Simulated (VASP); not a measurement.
Band gaps of SrTe (rock salt) from VASP (PAW), without and with spin-orbit coupling. Semilocal levels are at their own relaxed cell, hybrids and mBJ at PBE's; 0.00 means no gap at that level.  Unless said otherwise, spin-orbit coupling is left out, though it shifts the bands of the heavy elements here.

The cell of the PBEsol run:

```cif
data_Sr4Te4
_chemical_formula_sum 'Sr4 Te4'
_space_group_name_H-M_alt 'Fm-3m'
_space_group_IT_number 225
_space_group_name_Hall '-F 4 2 3'
_cell_length_a 6.61458
_cell_length_b 6.61458
_cell_length_c 6.61458
_cell_angle_alpha 90.000
_cell_angle_beta 90.000
_cell_angle_gamma 90.000
loop_
_atom_site_label
_atom_site_type_symbol
_atom_site_symmetry_multiplicity
_atom_site_Wyckoff_symbol
_atom_site_fract_x
_atom_site_fract_y
_atom_site_fract_z
_atom_site_occupancy
Sr1 Sr 4 a 0.00000 0.00000 0.00000 1
Te1 Te 4 b 0.50000 0.50000 0.50000 1
```
(The calculation used a cell of 2 atoms; values per cell refer to that cell.)

| level | gap without SOC (eV) | gap with SOC (eV) | shift (eV) |
|---|---|---|---|
| PBEsol | 1.55 | ? | ? |
| r2SCAN | 2.15 | ? | ? |

Task: Some entries are withheld; supply them.

Result: 
- PBEsol, gap with SOC (eV): 1.27
- PBEsol, shift (eV): -0.28
- r2SCAN, gap with SOC (eV): 1.88
- r2SCAN, shift (eV): -0.27

Only levels that ran to the end are used. Left out are those held back, those with too coarse a band path, GW runs whose mesh misses a band edge, hybrids' fits of cells that aren't cubic and levels without matching references; a question may draw on a part of the rest.

The compound is SrTe in the rock salt structure.
